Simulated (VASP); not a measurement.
These are PBE GGA, VASP's PBE PAW potentials (set 64) (plane waves; VASP) values and carry that method's errors.

VASP input:

File KPOINTS:
```
Automatic mesh
0
Gamma
13 13 13
0 0 0
```

### INCAR
```
SYSTEM = TaC
PREC = Accurate; ENCUT = 520; LREAL = .FALSE.
LASPH = .TRUE.
EDIFF = 1E-6; NELM = 100; ALGO = Normal
LMAXMIX = 6
ISMEAR = 2; SIGMA = 0.5
GGA = PE
ISIF = 2
LWAVE = .FALSE.; LCHARG = .FALSE.
```

File POSCAR:
```
TaC
1
    0.0000000000     2.2300000000     2.2300000000
    2.2300000000     0.0000000000     2.2300000000
    2.2300000000     2.2300000000     0.0000000000
Ta C
1 1
Direct
  0.0000000000   0.0000000000   0.0000000000
  0.5000000000   0.5000000000   0.5000000000
```

POTCAR, in this order: Ta_pv C (PBE.64 set). Program: vasp_std.

Q: What will the output report for the number of irreducible k-points (NKPTS), number of bands (NBANDS), largest plane-wave count, number of space-group operations, FFT grid (NGX, NGY, NGZ)?

A: 
```json
{
 "number of irreducible k-points (NKPTS)": "84",
 "number of bands (NBANDS)": "11",
 "largest_plane_wave_count": "609",
 "number_of_space_group_operations": "48",
 "FFT grid (NGX, NGY, NGZ)": "24 × 24 × 24"
}
```

The compound is TaC in the rock salt structure. The cell was not relaxed at this level. The run is one of a series of settings (ISMEAR = 2, SIGMA = 0.5 against the base run), some of them coarse on purpose. The electron count is odd and the run is not spin-polarised, which forces a metal. VASP warned that the highest band is occupied, so more bands are needed.
